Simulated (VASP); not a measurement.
```
CELL_PARAMETERS angstrom
      4.15258     0.00000     0.00000
      0.00000     4.15258     0.00000
      0.00000     0.00000     4.15258
ATOMIC_POSITIONS crystal
  La 0.00000 0.00000 0.00000
  B  0.80016 0.50000 0.50000
  B  0.50000 0.19984 0.50000
  B  0.50000 0.80016 0.50000
  B  0.19984 0.50000 0.50000
  B  0.50000 0.50000 0.80016
  B  0.50000 0.50000 0.19984
```

Computed with r2SCAN meta-GGA, VASP's PBE PAW potentials (set 64) (plane waves; VASP). Settings: 520 eV cut-off, 8×8×8 Γ-centred mesh, tetrahedra with Blöchl corrections, potentials La B.

Task: Tabulate the total density of states (states/eV per cell) against energy (eV; zero at the valence-band maximum or, without a gap, the Fermi level).

Result: 
```
E (eV)  DOS (states/eV)
------  ---------------
-9.95              1.87
-9.77              2.13
-9.50              1.53
-9.31              1.45
-9.04              1.68
-8.86              1.63
-8.59              1.45
-8.40              1.50
-8.13              1.90
-7.95              0.55
-7.68              0.30
-7.50              0.94
-7.22              1.25
-7.04              1.19
-6.77              1.16
-6.58              1.31
-6.31              1.51
-6.13              1.74
-5.86              1.88
-5.67              2.24
-5.40              2.05
-5.22              2.01
-4.95              2.65
-4.77              4.85
-4.49              2.66
-4.31              4.36
-4.04              1.56
-3.86              2.22
-3.58              3.95
-3.40              3.53
-3.13              3.42
-2.95              2.20
-2.67              1.23
-2.49              0.88
-2.22              0.81
-2.04              0.66
-1.76              0.25
-1.58              0.38
-1.31              0.37
-1.13              0.40
-0.85              0.51
-0.67              0.60
-0.40              0.78
-0.22              0.86
0.06               0.78
0.24               0.83
0.51               1.16
0.69               1.49
0.97               2.21
1.15               2.76
1.42               3.15
1.60               2.84
```
The run holds only 18 bands, so the table stops where they run out, and its top rows may lack some states. More empty states, La 4f among them, lie above.
Within 2 eV below the Fermi level the largest weight inside VASP's projection spheres is B p, then La d.

The compound is LaB6 in the cab6 structure. It was relaxed first. The electron count is odd and the run is not spin-polarised, which forces a metal.
